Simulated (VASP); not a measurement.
Calculation: PBE0 hybrid, VASP's PBE PAW potentials (set 64) (plane waves; VASP).

Input for VASP

### KPOINTS
```
Automatic
0
Gamma
6 6 6
```

### INCAR
```
SYSTEM = HgS
PREC = Accurate
ENCUT = 520
EDIFF = 1E-6
NELM = 60
ALGO = Normal
LREAL = .FALSE.
LASPH = .TRUE.
ISMEAR = 0
SIGMA = 0.05
GGA = PE
AEXX = 0.25
HFRCUT = -1
LHFCALC = .TRUE.
PRECFOCK = Fast
ISYM = 3
LMAXMIX = 6
LWAVE = .FALSE.
LCHARG = .FALSE.
ISIF = 2
```

### POSCAR
```
HgS
1
    0.0000000000     2.9699644265     2.9699644265
    2.9699644265     0.0000000000     2.9699644265
    2.9699644265     2.9699644265     0.0000000000
Hg S
1 1
Direct
  0.0000000000   0.0000000000   0.0000000000
  0.2500000000   0.2500000000   0.2500000000
```

POTCAR, in this order: Hg S (PBE.64 set). Program: vasp_std. Read from the step before: WAVECAR.

The resulting files:

**OSZICAR**
```
       N       E                     dE             d eps       ncg     rms          rms(c)
DAV:   1    -0.641168233484E+01   -0.64117E+01   -0.42040E-01   421   0.827E+00    0.236E+00
DAV:   2    -0.642519077167E+01   -0.13508E-01   -0.43964E-02   466   0.248E+00    0.136E+00
DAV:   3    -0.642393565350E+01    0.12551E-02   -0.49379E-03   481   0.865E-01    0.831E-01
DAV:   4    -0.642357138317E+01    0.36427E-03   -0.73021E-04   461   0.271E-01    0.495E-01
DAV:   5    -0.642350157735E+01    0.69806E-04   -0.14206E-04   441   0.103E-01    0.300E-01
DAV:   6    -0.642348647905E+01    0.15098E-04   -0.25829E-05   446   0.464E-02    0.181E-01
DAV:   7    -0.642347940780E+01    0.70712E-05   -0.40222E-06   441   0.203E-02    0.108E-01
DAV:   8    -0.642347704555E+01    0.23622E-05   -0.21949E-06   431   0.128E-02    0.653E-02
DAV:   9    -0.642347659073E+01    0.45483E-06   -0.74037E-07   298   0.733E-03
   1 F= -.64234766E+01 E0= -.64234766E+01  d E =-.287836E-11
```

### OUTCAR
```
------------------------ aborting loop because EDIFF is reached ----------------------------------------
  FORCE on cell =-STRESS in cart. coord.  units (eV):
  Direction    XX          YY          ZZ          XY          YZ          ZX
  --------------------------------------------------------------------------------------
  Total       -0.1417900     -0.1417900     -0.1417900      0.0000000      0.0000000      0.0000000
  in kB       -4.3358307     -4.3358307     -4.3358307      0.0000000      0.0000000      0.0000000
  external PRESSURE =      -4.3358307 kB  Pullay stress =       0.0000000 kB
  volume of cell :       52.39
      direct lattice vectors                 reciprocal lattice vectors
     0.000000000  2.969964426  2.969964426    -0.168352185  0.168352185  0.168352185
     2.969964426  0.000000000  2.969964426     0.168352185 -0.168352185  0.168352185
     2.969964426  2.969964426  0.000000000     0.168352185  0.168352185 -0.168352185
  FREE ENERGIE OF THE ION-ELECTRON SYSTEM (eV)
  ---------------------------------------------------
  free  energy   TOTEN  =        -6.4234765907 eV

  energy  without entropy=       -6.4234765907  energy(sigma->0) =       -6.42347659

  exchange ACFDT corr.  =         0.00000000  see jH, gK, PRB 81, 115126
```
(Selected blocks of OUTCAR.)

The compound is HgS in the zinc blende structure, metacinnabar; cinnabar is the stable form. This cell is one point of a volume scan, at 0.97 of the reference volume. The cell's shape comes from a PBE relaxation.
